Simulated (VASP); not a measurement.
# Ba2TeS (P4/mmm) in VASP: single point with r2SCAN

Aim: the single point of Ba2TeS with r2SCAN.

Program: VASP 6.6.1. These are calculated values, not measurements. Logs are shortened: lines on timing, memory, paths and dates and some standing lists are left out, and cuts for length are marked.

### Step 1. The cell of the first run

Symmetry: P4/mmm, No. 123, tetragonal system. The conventional cell has a = 4.793 Å, b = 4.793 Å, c = 6.784 Å, α = 90.00°, β = 90.00°, γ = 90.00°. Within 4.5 Å of S (site symmetry 4/mmm) lie 6 Ba at 3.39 Å. Ba (site symmetry 4/mmm) has 4 Te at 3.39 Å and 2 S at 3.39 Å within 4.5 Å. Within 4.5 Å of Ba (site symmetry 4/mmm) lie 4 S at 3.39 Å and 2 Te at 3.39 Å. Te (site symmetry 4/mmm) has 6 Ba at 3.39 Å within 4.5 Å.

### Step 2. Single point, r2SCAN

Input file POSCAR:

```
Ba2TeS
1.0
    4.7926763280      0.0000000000      0.0000000000
    0.0000000000      4.7926763280      0.0000000000
    0.0000000000      0.0000000000      6.7839702381
S Ba Te
1 2 1
Direct
    0.0000000000      0.0000000000      0.0000000000
    0.0000000000      0.0000000000      0.5000000000
    0.5000000000      0.5000000000      0.0000000000
    0.5000000000      0.5000000000      0.5000000000
```

Input file INCAR.step1:

```
PREC = Accurate ; ENCUT = 550
ISMEAR = 0 ; SIGMA = 0.01
LREAL = False ; LASPH = True
NELM = 120 ; NBANDS = 24
GGA = PE ; ALGO = Normal
EDIFF = 1E-5 ; LWAVE = True
LCHARG = False ; GGA_COMPAT = False
```

Input file INCAR.step2:

```
PREC = Accurate ; ENCUT = 550
EDIFF = 1E-6 ; ISMEAR = 0
SIGMA = 0.01 ; LREAL = False
LASPH = True ; NELM = 120
ALGO = Normal ; ISIF = 2
LWAVE = False ; LCHARG = False
METAGGA = R2SCAN ; LMIXTAU = True
NBANDS = 24 ; ISTART = 1
GGA_COMPAT = False
```

Input file KPOINTS:

```
Automatic mesh
0
Gamma
  4 4 2
```

Potentials or basis: VASP PAW PBE potentials, release 64 (S, Ba_sv, Te).

Started as:

```console
$ cat potpaw_PBE.64/S/POTCAR potpaw_PBE.64/Ba_sv/POTCAR potpaw_PBE.64/Te/POTCAR > POTCAR
$ cp INCAR.step1 INCAR
$ mpirun -np 1 vasp_std > vasp.out
$ cp INCAR.step2 INCAR
$ mpirun -np 1 vasp_std > vasp.out
```

OUTCAR:

```text
PREC = Accurate
   ENCUT = 550
   EDIFF = 1E-6
   ISMEAR = 0
   LREAL = False
   LASPH = True
   NELM = 120
   ISIF = 2
   METAGGA = R2SCAN
   ISTART = 1

 ion  position               nearest neighbor table
   1  0.000  0.000  0.000-   3 3.39   3 3.39   3 3.39   3 3.39   2 3.39   2 3.39
   2  0.000  0.000  0.500-   4 3.39   4 3.39   4 3.39   4 3.39   1 3.39   1 3.39
   3  0.500  0.500  0.000-   1 3.39   1 3.39   1 3.39   1 3.39   4 3.39   4 3.39
   4  0.500  0.500  0.500-   2 3.39   2 3.39   2 3.39   2 3.39   3 3.39   3 3.39

  LATTYP: Found a simple tetragonal cell.
 ALAT       =     4.7926763280
 C/A-ratio  =     1.4154868332

  Lattice vectors:

 A1 = (   4.7926763280,   0.0000000000,   0.0000000000)
 A2 = (   0.0000000000,   4.7926763280,   0.0000000000)
 A3 = (   0.0000000000,   0.0000000000,   6.7839702381)

Analysis of symmetry for initial positions (statically):
=====================================================================
 Subroutine PRICEL returns:
 Original cell was already a primitive cell.

 Routine SETGRP: Setting up the symmetry group for a
 simple tetragonal supercell.

 Subroutine GETGRP returns: Found 16 space group operations
 (whereof 16 operations were pure point group operations)
 out of a pool of 16 trial point group operations.

The static configuration has the point symmetry D_4h.

Analysis of symmetry for dynamics (positions and initial velocities):
=====================================================================
 Subroutine PRICEL returns:
 Original cell was already a primitive cell.

 Routine SETGRP: Setting up the symmetry group for a
 simple tetragonal supercell.

 Subroutine GETGRP returns: Found 16 space group operations
 (whereof 16 operations were pure point group operations)
 out of a pool of 16 trial point group operations.

The dynamic configuration has the point symmetry D_4h.

 Subroutine INISYM returns: Found 16 space group operations
 (whereof 16 operations are pure point group operations),
 and found     1 'primitive' translations

----------------------------------------------------------------------------------------

                                     Primitive cell

  volume of cell :     155.8261

  direct lattice vectors                    reciprocal lattice vectors
     4.792676328  0.000000000  0.000000000     0.208651687  0.000000000  0.000000000
     0.000000000  4.792676328  0.000000000     0.000000000  0.208651687  0.000000000
     0.000000000  0.000000000  6.783970238     0.000000000  0.000000000  0.147406307

  length of vectors
     4.792676328  4.792676328  6.783970238     0.208651687  0.208651687  0.147406307

  position of ions in fractional coordinates (direct lattice)
     0.000000000  0.000000000  0.000000000
     0.000000000  0.000000000  0.500000000
     0.500000000  0.500000000  0.000000000
     0.500000000  0.500000000  0.500000000

  ion indices of the primitive-cell ions
   primitive index   ion index
                 1           1
                 2           2
                 3           3
                 4           4

----------------------------------------------------------------------------------------

 KPOINTS: Automatic mesh

Automatic generation of k-mesh.
 Grid dimensions read from file:
 generate k-points for:    4    4    2

 Generating k-lattice:

  Cartesian coordinates                     Fractional coordinates (reciprocal lattice)
     0.052162922  0.000000000  0.000000000     0.250000000  0.000000000  0.000000000
     0.000000000  0.052162922  0.000000000     0.000000000  0.250000000  0.000000000
     0.000000000  0.000000000  0.073703154     0.000000000  0.000000000  0.500000000

  Length of vectors
     0.052162922  0.052162922  0.073703154

  Shift w.r.t. Gamma in fractional coordinates (k-lattice)
     0.000000000  0.000000000  0.000000000

 Subroutine IBZKPT returns following result:
 ===========================================

 Found     12 irreducible k-points:

 Following reciprocal coordinates:
            Coordinates               Weight
  0.000000  0.000000  0.000000      1.000000
  0.250000  0.000000  0.000000      4.000000
  0.500000  0.000000  0.000000      2.000000
  0.250000  0.250000  0.000000      4.000000
  0.500000  0.250000  0.000000      4.000000
  0.500000  0.500000  0.000000      1.000000
  0.000000  0.000000  0.500000      1.000000
  0.250000  0.000000  0.500000      4.000000
  0.500000  0.000000  0.500000      2.000000
  0.250000  0.250000  0.500000      4.000000
  0.500000  0.250000  0.500000      4.000000
  0.500000  0.500000  0.500000      1.000000
   k-points           NKPTS =     12   k-points in BZ     NKDIM =     12   number of bands    NBANDS=     24
   number of dos      NEDOS =    301   number of ions     NIONS =      4
   total plane-waves  NPLWV =  86400
   dimension x,y,z NGX =    40 NGY =   40 NGZ =   54
   dimension x,y,z NGXF=    80 NGYF=   80 NGZF=  108
   ions per type =               1   2   1
   NGX,Y,Z   is equivalent  to a cutoff of  13.87, 13.87, 13.23 a.u.
   NGXF,Y,Z  is equivalent  to a cutoff of  27.75, 27.75, 26.47 a.u.
 SYSTEM =  unknown system
   PREC   = accura    normal or accurate (medium, high low for compatibility)
   ISTART =      1    job   : 0-new  1-cont  2-samecut
   ICHARG =      0    charge: 1-file 2-atom 10-const
   ISPIN  =      1    spin polarized calculation?
   LNONCOLLINEAR =      F non collinear calculations
   LSORBIT =      F    spin-orbit coupling
   LASPH  =      T    aspherical Exc in radial PAW
   ENCUT  =  550.0 eV  40.42 Ry    6.36 a.u.   9.16  9.16 12.97*2*pi/ulx,y,z
   NELM   =    120;   NELMIN=  2; NELMDL=  0     # of ELM steps
   EDIFF  = 0.1E-05   stopping-criterion for ELM
   LREAL  =      F    real-space projection
   EDIFFG = 0.1E-04   stopping-criterion for IOM
   NSW    =      0    number of steps for IOM
   IBRION =     -1    ionic relax: 0-MD 1-quasi-New 2-CG
   NFREE  =      0    steps in history (QN), initial steepest desc. (CG)
   ISIF   =      2    stress and relaxation
   ISYM   =      2    0-nonsym 1-usesym 2-fastsym
   POTIM  = 0.5000    time-step for ionic-motion
   TEBEG  =    0.0;   TEEND  =   0.0 temperature during run
   PSTRESS=    0.0 pullay stress
   NELECT =      32.0000    total number of electrons
   NUPDOWN=      -1.0000    fix difference up-down
   EMIN   =  10.00;   EMAX   =-10.00  energy-range for DOS
   EFERMI =   0.00;   METHOD = LEGACY
   ISMEAR =     0;   SIGMA  =   0.01  broadening in eV -4-tet -1-fermi 0-gaus
   EFERMI_NEDOS =   21; number of points for ismear=-14 and -15
   IALGO  =     38    algorithm
   IMIX   =      4    mixing-type and parameters
     AMIX     =   0.40;   BMIX     =  1.00
     AMIX_MAG =   1.60;   BMIX_MAG =  1.00
  volume/ion in A,a.u.               =      38.96       262.89
  Fermi-wavevector in a.u.,A,eV,Ry     =   0.965854  1.825199 12.692518  0.932874
  Thomas-Fermi vector in A             =   2.095606
   LORBIT       =      0    0 simple, 1 ext, 2 COOP (PROOUT), +10 PAW based schemes
   METAGGA = R2SCAN    functional components
   LHFCALC =     F    Hartree Fock is set to
   AEXX    =    0.0000 exact exchange contribution
   IVDW    =     0    specifies the selected vdW correction
   LEPSILON=     F    determine dielectric tensor
   LRPA    =     F    only Hartree local field effects (RPA)
 non-spin polarized calculation
 Gauss-broadening in eV      SIGMA  =   0.01
  energy-cutoff  :      550.00
  volume of cell :      155.83
 maximum number of plane-waves:      4572
 NGX is ok and might be reduce to    40
   NGX = 19   NGY = 19   NGZ = 25

 number of electron      31.9999997 magnetization

 Free energy of the ion-electron system (eV)
  ---------------------------------------------------
  ext. energy  EPLUGINS =         0.00000000
  ---------------------------------------------------
  free energy    TOTEN  =       -94.80067655 eV

  energy without entropy =      -94.80067655  energy(sigma->0) =      -94.80067655

 E-fermi :   1.6637     XC(G=0):  -8.6808

 val. band max:        1.5770927525   @ k =   0.0000   0.0000   0.0000
 cond. band min:       3.6259215498   @ k =   0.0000   0.0000   0.0000
 fundamental gap:      2.0488287973
 Fermi energy:         1.6636561588

 k-point     1 :       0.0000    0.0000    0.0000
  band No.  band energies     occupation
      1     -25.9858      2.00000
      2     -25.9267      2.00000
      3     -10.9732      2.00000
      4     -10.7866      2.00000
      5     -10.7866      2.00000
      6     -10.6519      2.00000
[... 16 lines left out ...]
     23       6.0324      0.00000
     24       7.2213      0.00000

 k-point     2 :       0.2500    0.0000    0.0000
  band No.  band energies     occupation
      1     -25.9810      2.00000
      2     -25.9243      2.00000
      3     -10.9978      2.00000
      4     -10.9355      2.00000
      5     -10.8720      2.00000
      6     -10.7514      2.00000
[... 16 lines left out ...]
     23       7.3800      0.00000
     24       7.4899      0.00000

 k-point     3 :       0.5000    0.0000    0.0000
  band No.  band energies     occupation
      1     -25.9761      2.00000
      2     -25.9220      2.00000
      3     -11.1823      2.00000
      4     -11.0422      2.00000
      5     -10.8878      2.00000
      6     -10.7077      2.00000
[... 16 lines left out ...]
     23       7.1359      0.00000
     24       7.3018      0.00000
[... 190 lines left out ...]
 k-point    11 :       0.5000    0.2500    0.5000
  band No.  band energies     occupation
      1     -25.9731      2.00000
      2     -25.9180      2.00000
      3     -11.2374      2.00000
      4     -11.0564      2.00000
      5     -10.8131      2.00000
      6     -10.7847      2.00000
[... 16 lines left out ...]
     23       7.8337      0.00000
     24       8.1885      0.00000

 k-point    12 :       0.5000    0.5000    0.5000
  band No.  band energies     occupation
      1     -25.9702      2.00000
      2     -25.9141      2.00000
      3     -10.9965      2.00000
      4     -10.9145      2.00000
      5     -10.9145      2.00000
      6     -10.8082      2.00000
[... 16 lines left out ...]
     23       7.8320      0.00000
     24       8.1139      0.00000

------------------------ aborting loop because EDIFF is reached ----------------------------------------

  FORCE on cell =-STRESS in cart. coord.  units (eV):
  Direction    XX          YY          ZZ          XY          YZ          ZX
  --------------------------------------------------------------------------------------
  -------------------------------------------------------------------------------------
  Total        0.3849595      0.3849595      1.0130004      0.0000000      0.0000000      0.0000000
  in kB        3.9580881      3.9580881     10.4154984      0.0000000      0.0000000      0.0000000
  external PRESSURE =       6.1105582 kB  Pullay stress =       0.0000000 kB

 VOLUME and BASIS-vectors are now :
 -----------------------------------------------------------------------------
  energy-cutoff  :      550.00
  volume of cell :      155.83
      direct lattice vectors                 reciprocal lattice vectors
     4.792676328  0.000000000  0.000000000     0.208651687  0.000000000  0.000000000
     0.000000000  4.792676328  0.000000000     0.000000000  0.208651687  0.000000000
     0.000000000  0.000000000  6.783970238     0.000000000  0.000000000  0.147406307

 POSITION                                       TOTAL-FORCE (eV/Angst)
 -----------------------------------------------------------------------------------
      0.00000      0.00000      0.00000         0.000000      0.000000      0.000000
      0.00000      0.00000      3.39199         0.000000      0.000000      0.000000
      2.39634      2.39634      0.00000         0.000000      0.000000      0.000000
      2.39634      2.39634      3.39199         0.000000      0.000000      0.000000
 -----------------------------------------------------------------------------------
    total drift:                                0.000000     -0.000000     -0.000000

  FREE ENERGIE OF THE ION-ELECTRON SYSTEM (eV)
  ---------------------------------------------------
  free  energy   TOTEN  =       -94.8006765479 eV

  energy  without entropy=      -94.8006765479  energy(sigma->0) =      -94.80067655
```

Wall time 4.7 min (1 thread of Intel Xeon 8481C, shared host); peak memory 0.34 GiB.

What came out:

| Item | Value |
| --- | --- |
| Free energy | -94.8007 eV |
| Pressure | 0.6 GPa |
| Band gap on the k mesh | 2.05 eV |

Caveat: the k points lie up to 0.46 Å⁻¹ apart; the PAW data sets were made with another functional, which shifts forces and pressure a little; spin-orbit coupling is left out, which moves the levels of the heavy elements.
